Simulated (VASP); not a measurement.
# Si (Imm2) in VASP: relaxation of cell and atoms with PBE

Aim: the relaxation of cell and atoms of Si with PBE.

Program: VASP 6.6.1. These are calculated values, not measurements. Logs are shortened: lines on timing, memory, paths and dates and some standing lists are left out, and cuts for length are marked.

## (1) The cell of the first run

Symmetry: Imm2, No. 44, orthorhombic system. Conventional cell: a = 4.206 Å, b = 5.127 Å, c = 6.192 Å, α = 90.00°, β = 90.00°, γ = 90.00°. Within 2.3 Å of Si (site symmetry m) lie 2 Si at 1.71 to 2.03 Å. Si (site symmetry mm2) has 2 Si at 2.03 Å within 2.7 Å.

## (2) Relaxation of cell and atoms, PBE

INCAR

```
PREC     = Accurate       # precision mode
ENCUT    = 600            # plane-wave cutoff, eV
EDIFF    = 1E-6           # SCF threshold, eV
ISMEAR   = 0              # smearing method
SIGMA    = 0.1            # smearing width, eV
LREAL    = F              # projectors in reciprocal space
LASPH    = T              # aspherical terms in the spheres
NELM     = 100            # most SCF steps
ALGO     = Normal         # electronic algorithm
ISIF     = 3              # what is computed and relaxed
LWAVE    = F              # write WAVECAR
LCHARG   = F              # write CHGCAR
GGA      = PE             # functional
IBRION   = 2              # ionic algorithm
NSW      = 90             # ionic steps
EDIFFG   = -0.04          # ionic threshold
```

KPOINTS

```
regular mesh
0
Gamma
  6 6 6
```

POSCAR

```
Si
1.0
   -2.1031487557      2.5635606296      3.0957815347
    2.1031487557     -2.5635606296      3.0957815347
    2.1031487557      2.5635606296     -3.0957815347
Si
3
Direct
    0.8700900000      0.2034200000      0.6666700000
    0.5367500000      0.2034200000      0.3333300000
    0.0000000000      0.5000000000      0.5000000000
```

Potentials or basis: VASP PAW PBE potentials, release 64 (Si).

Launch:

```sh
$ cat potpaw_PBE.64/Si/POTCAR > POTCAR
$ mpirun -np 1 vasp_std > vasp.out
```

OUTCAR:

```text
PREC = Accurate
   ENCUT = 600
   EDIFF = 1E-6
   ISMEAR = 0
   LREAL = F
   LASPH = T
   NELM = 100
   ISIF = 3
   GGA = PE
   IBRION = 2
   NSW = 90
   EDIFFG = -0.04

 ion  position               nearest neighbor table
   1  0.870  0.203  0.667-   2 1.71   3 2.03   3 2.99   3 2.99
   2  0.537  0.203  0.333-   1 1.71   3 2.03   3 2.99   3 2.99
   3  0.000  0.500  0.500-   2 2.03   1 2.03   1 2.99   2 2.99   2 2.99   1 2.99

  LATTYP: Found a body centered orthorhombic cell.
 ALAT       =     4.2062975114
 B/A-ratio  =     1.2189155059
 C/A-ratio  =     1.4719745935

  Lattice vectors:

 A1 = (  -2.1031487557,   2.5635606296,   3.0957815347)
 A2 = (   2.1031487557,  -2.5635606296,   3.0957815347)
 A3 = (   2.1031487557,   2.5635606296,  -3.0957815347)

Analysis of symmetry for initial positions (statically):
=====================================================================
 Subroutine PRICEL returns:
 Original cell was already a primitive cell.

 Routine SETGRP: Setting up the symmetry group for a
 body centered orthorhombic supercell.

 Subroutine GETGRP returns: Found  4 space group operations
 (whereof  4 operations were pure point group operations)
 out of a pool of  8 trial point group operations.

The static configuration has the point symmetry C_2v.

Analysis of symmetry for dynamics (positions and initial velocities):
=====================================================================
 Subroutine PRICEL returns:
 Original cell was already a primitive cell.

 Routine SETGRP: Setting up the symmetry group for a
 body centered orthorhombic supercell.

 Subroutine GETGRP returns: Found  4 space group operations
 (whereof  4 operations were pure point group operations)
 out of a pool of  8 trial point group operations.

The dynamic configuration has the point symmetry C_2v.

 Subroutine INISYM returns: Found  4 space group operations
 (whereof  4 operations are pure point group operations),
 and found     1 'primitive' translations

----------------------------------------------------------------------------------------

                                     Primitive cell

  volume of cell :      66.7642

  direct lattice vectors                    reciprocal lattice vectors
    -2.103148756  2.563560630  3.095781535     0.000000000  0.195041223  0.161510105
     2.103148756 -2.563560630  3.095781535     0.237738771  0.000000000  0.161510105
     2.103148756  2.563560630 -3.095781535     0.237738771  0.195041223  0.000000000

  length of vectors
     4.536401779  4.536401779  4.536401779     0.253232290  0.287411268  0.307507401

  position of ions in fractional coordinates (direct lattice)
     0.870090000  0.203420000  0.666670000
     0.536750000  0.203420000  0.333330000
     0.000000000  0.500000000  0.500000000

  ion indices of the primitive-cell ions
   primitive index   ion index
                 1           1
                 2           2
                 3           3

----------------------------------------------------------------------------------------

 KPOINTS: regular mesh

Automatic generation of k-mesh.
 Grid dimensions read from file:
 generate k-points for:    6    6    6

 Generating k-lattice:

  Cartesian coordinates                     Fractional coordinates (reciprocal lattice)
     0.000000000  0.032506870  0.026918351     0.166666667  0.000000000 -0.000000000
     0.039623128  0.000000000  0.026918351     0.000000000  0.166666667 -0.000000000
     0.039623128  0.032506870  0.000000000     0.000000000  0.000000000  0.166666667

  Length of vectors
     0.042205382  0.047901878  0.051251234

  Shift w.r.t. Gamma in fractional coordinates (k-lattice)
     0.000000000  0.000000000  0.000000000

 Subroutine IBZKPT returns following result:
 ===========================================

 Found     46 irreducible k-points:

 Following reciprocal coordinates:
            Coordinates               Weight
  0.000000  0.000000  0.000000      1.000000
  0.166667  0.000000 -0.000000      4.000000
  0.333333 -0.000000  0.000000      4.000000
  0.500000  0.000000 -0.000000      2.000000
  0.000000  0.166667  0.000000      4.000000
  0.166667  0.166667  0.000000      8.000000
[... 16 lines left out ...]
 -0.166667  0.166667  0.166667      2.000000
  0.166667  0.333333  0.166667      4.000000
 [... further k-points ...]
   k-points           NKPTS =     46   k-points in BZ     NKDIM =     46   number of bands    NBANDS=     10
   number of dos      NEDOS =    301   number of ions     NIONS =      3
   total plane-waves  NPLWV =  46656
   dimension x,y,z NGX =    36 NGY =   36 NGZ =   36
   dimension x,y,z NGXF=    72 NGYF=   72 NGZF=   72
   ions per type =               3
   NGX,Y,Z   is equivalent  to a cutoff of  13.19, 13.19, 13.19 a.u.
   NGXF,Y,Z  is equivalent  to a cutoff of  26.39, 26.39, 26.39 a.u.
 SYSTEM =  unknown system
   PREC   = accura    normal or accurate (medium, high low for compatibility)
   ISTART =      0    job   : 0-new  1-cont  2-samecut
   ICHARG =      2    charge: 1-file 2-atom 10-const
   ISPIN  =      1    spin polarized calculation?
   LNONCOLLINEAR =      F non collinear calculations
   LSORBIT =      F    spin-orbit coupling
   LASPH  =      T    aspherical Exc in radial PAW
   ENCUT  =  600.0 eV  44.10 Ry    6.64 a.u.   9.06  9.06  9.06*2*pi/ulx,y,z
   NELM   =    100;   NELMIN=  2; NELMDL= -5     # of ELM steps
   EDIFF  = 0.1E-05   stopping-criterion for ELM
   LREAL  =      F    real-space projection
   EDIFFG = -.4E-01   stopping-criterion for IOM
   NSW    =     90    number of steps for IOM
   IBRION =      2    ionic relax: 0-MD 1-quasi-New 2-CG
   NFREE  =      1    steps in history (QN), initial steepest desc. (CG)
   ISIF   =      3    stress and relaxation
   ISYM   =      2    0-nonsym 1-usesym 2-fastsym
   POTIM  = 0.5000    time-step for ionic-motion
   TEBEG  =    0.0;   TEEND  =   0.0 temperature during run
   PSTRESS=    0.0 pullay stress
   NELECT =      12.0000    total number of electrons
   NUPDOWN=      -1.0000    fix difference up-down
   EMIN   =  10.00;   EMAX   =-10.00  energy-range for DOS
   EFERMI =   0.00;   METHOD = LEGACY
   ISMEAR =     0;   SIGMA  =   0.10  broadening in eV -4-tet -1-fermi 0-gaus
   EFERMI_NEDOS =   21; number of points for ismear=-14 and -15
   IALGO  =     38    algorithm
   IMIX   =      4    mixing-type and parameters
     AMIX     =   0.40;   BMIX     =  1.00
     AMIX_MAG =   1.60;   BMIX_MAG =  1.00
  volume/ion in A,a.u.               =      22.25       150.18
  Fermi-wavevector in a.u.,A,eV,Ry     =   0.923891  1.745900 11.613581  0.853574
  Thomas-Fermi vector in A             =   2.049577
   LORBIT       =      0    0 simple, 1 ext, 2 COOP (PROOUT), +10 PAW based schemes
   GGA     = PE    functional components
   LHFCALC =     F    Hartree Fock is set to
   AEXX    =    0.0000 exact exchange contribution
   IVDW    =     0    specifies the selected vdW correction
   LEPSILON=     F    determine dielectric tensor
   LRPA    =     F    only Hartree local field effects (RPA)
 conjugate gradient relaxation of ions
 non-spin polarized calculation
 Gauss-broadening in eV      SIGMA  =   0.10
  energy-cutoff  :      600.00
  volume of cell :       66.76
 maximum number of plane-waves:      2252
   NGX = 19   NGY = 19   NGZ = 19

--------------------------------------- Ionic step        1  -------------------------------------------

 number of electron      12.0000000 magnetization

 Free energy of the ion-electron system (eV)
  ---------------------------------------------------
  ext. energy  EPLUGINS =         0.00000000
  ---------------------------------------------------
  free energy    TOTEN  =        -8.26593021 eV

  energy without entropy =       -8.25785168  energy(sigma->0) =       -8.26189094

------------------------ aborting loop because EDIFF is reached ----------------------------------------

  FORCE on cell =-STRESS in cart. coord.  units (eV):
  Direction    XX          YY          ZZ          XY          YZ          ZX
  --------------------------------------------------------------------------------------
  -------------------------------------------------------------------------------------
  Total       -4.3045810     32.0578953     13.2415249      0.0000000      0.0000000      0.0000000
  in kB     -103.2993486    769.3105832    317.7640071      0.0000000      0.0000000      0.0000000
  external PRESSURE =     327.9250806 kB  Pullay stress =       0.0000000 kB
[... 92 lines left out ...]
  FREE ENERGIE OF THE ION-ELECTRON SYSTEM (eV)
  ---------------------------------------------------
  free  energy   TOTEN  =       -12.3354865793 eV

  energy  without entropy=      -12.3259069248  energy(sigma->0) =      -12.33069675

 E-fermi :   4.3581     XC(G=0):  -8.8566

 val. band max:        4.2914551803   @ k =   0.5000   0.5000   0.5000
 cond. band min:       4.3803206104   @ k =   0.3333   0.1667   0.1667
 fundamental gap:      0.0888654301
 Fermi energy:         4.3581055803

 k-point     1 :       0.0000    0.0000    0.0000
  band No.  band energies     occupation
      1      -7.0095      2.00000
      2      -0.0466      2.00000
      3       0.2377      2.00000
      4       1.7734      2.00000
      5       1.8580      2.00000
      6       3.5753      2.00000
      7       5.0026      0.00000
      8       5.3528      0.00000
      9       5.8938      0.00000
     10       6.7825      0.00000
[... 287 lines left out ...]
 k-point    24 :       0.1667    0.3333    0.1667
  band No.  band energies     occupation
      1      -5.2806      2.00000
      2      -2.9962      2.00000
      3      -1.7708      2.00000
      4       0.5949      2.00000
      5       2.6182      2.00000
      6       4.1680      1.99282
      7       5.0660      0.00000
      8       5.3752      0.00000
      9       7.3234      0.00000
     10       8.2620      0.00000

 [... further k-points ...]

[... ionic steps 4 to 15 ...]

--------------------------------------- Ionic step       16  -------------------------------------------

 number of electron      12.0000000 magnetization

------------------------ aborting loop because EDIFF is reached ----------------------------------------

  FORCE on cell =-STRESS in cart. coord.  units (eV):
  Direction    XX          YY          ZZ          XY          YZ          ZX
  --------------------------------------------------------------------------------------
  -------------------------------------------------------------------------------------
  Total        0.0935879     -0.0131244      0.2496866      0.0000000      0.0000000      0.0000000
  in kB        2.6053723     -0.3653684      6.9509702      0.0000000      0.0000000      0.0000000
  external PRESSURE =       3.0636580 kB  Pullay stress =       0.0000000 kB
[... 59 lines left out ...]
  energy  without entropy=      -14.5335078567  energy(sigma->0) =      -14.53766257

--------------------------------------- Ionic step       18  -------------------------------------------

 number of electron      12.0000000 magnetization

 Free energy of the ion-electron system (eV)
  ---------------------------------------------------
  ext. energy  EPLUGINS =         0.00000000
  ---------------------------------------------------
  free energy    TOTEN  =       -14.54680283 eV

  energy without entropy =      -14.53824966  energy(sigma->0) =      -14.54252625

 E-fermi :   6.4558     XC(G=0):  -9.7068

 val. band max:        6.4394052493   @ k =  -0.1667   0.1667   0.0000
 cond. band min:       6.4790556922   @ k =   0.1667   0.3333   0.1667
 fundamental gap:      0.0396504429
 Fermi energy:         6.4558096535

 k-point     1 :       0.0000    0.0000    0.0000
  band No.  band energies     occupation
      1      -6.3088      2.00000
      2       1.1006      2.00000
      3       1.6374      2.00000
      4       4.0187      2.00000
      5       4.3979      2.00000
      6       5.3658      2.00000
      7       6.8802      0.00000
      8       8.8422      0.00000
      9       9.0396      0.00000
     10       9.0616      0.00000
[... 329 lines left out ...]
  FREE ENERGIE OF THE ION-ELECTRON SYSTEM (eV)
  ---------------------------------------------------
  free  energy   TOTEN  =       -14.5468028301 eV

  energy  without entropy=      -14.5382496649  energy(sigma->0) =      -14.54252625

 reached required accuracy - stopping structural energy minimisation
```

It took 5.5 min on 1 thread of Intel Xeon Platinum 8488C (Sapphire Rapids), shared host; peak memory 0.21 GiB.

What came out:

- Free energy: -14.5468 eV
- Relaxed volume: 19.30 Å³/atom
- Relaxed cell: a = 4.458 Å, b = 4.458 Å, c = 4.458 Å, α = 132.89°, β = 110.67°, γ = 88.07°
- Space group after relaxing (to 0.05 Å): Imm2 (No. 44)
- Energy gained by relaxing: 2093.6 meV/atom
- Ionic steps: 18
- Pressure after relaxing: -0.2 GPa
- Largest force after relaxing: 0.006 eV/Å
- Band gap on the k mesh: zero (band 6 reaches 8.39 eV, above the bottom of band 7 at 5.15 eV)

Forces in eV/Å, atoms in the order of the input:
```
Si   0.000 -0.006  0.000
Si   0.000  0.006  0.000
Si   0.000  0.000  0.000
```

Stress tensor (GPa, compression positive):
```
-0.21  0.00  0.00
 0.00 -0.32  0.00
 0.00  0.00 -0.01
```

Step by step:
| step | energy change (eV) | largest force (eV/Å) | pressure (GPa) | volume (Å³) |
| --- | --- | --- | --- | --- |
| 1 | 0.0000 | 21.2615 | 32.79 | 66.76 |
| 2 | -3.8048 | 3.7701 | 2.99 | 114.23 |
| 3 | -4.0696 | 2.4597 | 1.07 | 111.22 |
| 4 | -4.1916 | 1.8072 | -0.11 | 109.26 |
| 5 | -4.4572 | 0.3623 | -3.90 | 101.87 |
| 6 | -4.9464 | 0.5391 | -10.14 | 83.84 |
| 7 | -5.3950 | 0.6528 | -9.74 | 75.17 |
| 8 | -5.4624 | 1.8420 | -6.30 | 70.93 |
| 9 | -5.4795 | 1.2924 | -8.07 | 72.52 |
| 10 | -5.4816 | 1.4382 | -7.63 | 72.06 |
| 11 | -6.0692 | 0.7084 | -4.32 | 63.13 |
| 12 | -6.2202 | 0.2359 | -0.18 | 58.17 |
| 13 | -6.2238 | 0.3490 | 1.10 | 57.14 |
| 14 | -6.2240 | 0.3147 | 0.74 | 57.42 |
| 15 | -6.2667 | 0.2639 | 0.38 | 57.52 |
| 16 | -6.2755 | 0.2511 | 0.31 | 57.55 |
| 17 | -6.2759 | 0.2514 | 0.30 | 57.56 |
| 18 | -6.2809 | 0.0056 | -0.18 | 57.89 |

Final structure:
```
Si
1.0
    -1.78136    2.53544    3.20458
     1.78136   -2.53544    3.20458
     1.78136    2.53544   -3.20458
Si
3
Direct
  0.92463 0.18723 0.73740
  0.44982 0.18723 0.26260
  0.03239 0.53239 0.50000
```
